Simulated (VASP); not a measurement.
Al2O3 (corundum): the PBEsol mean ε∞ (DFPT) against the volume, with shape and ions relaxed at each volume; PBEsol's own equilibrium is at 8.565 Å³/atom. VASP (PAW), 520 eV cut-off, 7×7×7 Γ-centred mesh, Gaussian smearing of 0.010 eV, potentials Al O.  Fit the value as a straight line in ln V.

```json
[
 {"V (Å³/atom)": "7.794", "PBEsol mean ε∞ (DFPT)": "3.17"},
 {"V (Å³/atom)": "8.051", "PBEsol mean ε∞ (DFPT)": "3.20"},
 {"V (Å³/atom)": "8.308", "PBEsol mean ε∞ (DFPT)": "3.23"},
 {"V (Å³/atom)": "8.565", "PBEsol mean ε∞ (DFPT)": "3.27"},
 {"V (Å³/atom)": "8.822", "PBEsol mean ε∞ (DFPT)": "3.30"},
 {"V (Å³/atom)": "9.079", "PBEsol mean ε∞ (DFPT)": "3.34"}
]
```

### Question
Fit the rows as the text says and predict the value at 7.537.

### Answer
The slope against ln V is 1.11. The line misses the rows by up to 0.01 and gives 3.13 at 7.537. The run gave 3.14, +0.01 from the line.

Left out are failed runs and those whose mesh is unfit for this quantity.

The compound is Al2O3 in the corundum structure.
